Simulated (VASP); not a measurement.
Data:

```
PbZrO3
1.0
    4.13790     0.00000     0.00000
    0.00000     2.94511     3.01562
    0.00000    -2.94511     3.01562
Zr Pb O
1 1 3
Direct
  0.50000   0.50744   0.50744
  0.00000   0.94846   0.94846
  0.50000   0.03023   0.56237
  0.50000   0.56237   0.03023
  0.00000   0.55849   0.55849
```

Computed with r2SCAN meta-GGA, VASP's PBE PAW potentials (set 64) (plane waves; VASP 6.6.1). Run with 520 eV cut-off, 7×7×7 Γ-centred mesh, Gaussian smearing of 0.010 eV, potentials Zr_sv Pb_d O.

Q: Give the direction-averaged independent-particle dielectric function (no local fields, no excitons; a broadening of 0.1 eV leaves a tail below the gap, and fine structure carries the noise of the k-mesh).

A: 
```json
[
 {"ħω (eV)": "0.00", "ε₁": "5.53", "ε₂": "0.00"},
 {"ħω (eV)": "0.50", "ε₁": "5.55", "ε₂": "0.00"},
 {"ħω (eV)": "1.00", "ε₁": "5.63", "ε₂": "0.00"},
 {"ħω (eV)": "1.50", "ε₁": "5.77", "ε₂": "0.00"},
 {"ħω (eV)": "2.00", "ε₁": "5.98", "ε₂": "0.00"},
 {"ħω (eV)": "2.60", "ε₁": "6.40", "ε₂": "0.00"},
 {"ħω (eV)": "3.10", "ε₁": "6.98", "ε₂": "0.00"},
 {"ħω (eV)": "3.60", "ε₁": "7.91", "ε₂": "1.22"},
 {"ħω (eV)": "4.10", "ε₁": "8.42", "ε₂": "2.23"},
 {"ħω (eV)": "4.60", "ε₁": "9.90", "ε₂": "1.71"},
 {"ħω (eV)": "5.20", "ε₁": "9.72", "ε₂": "9.51"},
 {"ħω (eV)": "5.70", "ε₁": "7.34", "ε₂": "8.23"},
 {"ħω (eV)": "6.20", "ε₁": "4.86", "ε₂": "11.96"},
 {"ħω (eV)": "6.70", "ε₁": "2.03", "ε₂": "8.45"},
 {"ħω (eV)": "7.30", "ε₁": "-0.30", "ε₂": "7.53"},
 {"ħω (eV)": "7.80", "ε₁": "-1.83", "ε₂": "5.08"},
 {"ħω (eV)": "8.30", "ε₁": "-0.66", "ε₂": "4.30"},
 {"ħω (eV)": "8.80", "ε₁": "0.10", "ε₂": "3.91"},
 {"ħω (eV)": "9.30", "ε₁": "-0.91", "ε₂": "3.36"},
 {"ħω (eV)": "9.90", "ε₁": "-0.59", "ε₂": "4.32"},
 {"ħω (eV)": "10.40", "ε₁": "-0.18", "ε₂": "2.60"},
 {"ħω (eV)": "10.90", "ε₁": "-0.31", "ε₂": "2.25"},
 {"ħω (eV)": "11.40", "ε₁": "-0.28", "ε₂": "2.07"},
 {"ħω (eV)": "12.00", "ε₁": "0.08", "ε₂": "1.63"}
]
```
ε₂ peaks at 5.2 eV (height 9.5), 6.3 eV (height 12.6), 9.2 eV (height 4.9), 9.9 eV (height 4.3), 10.5 eV (height 3.5); ε₁(0) averages 5.53, so the electronic refractive index below the gap tends to √5.53 = 2.35.

The structure comes from a computed database's ZrPbO3 entry (Amm2); how it stands against other phases isn't given here. It was relaxed first.
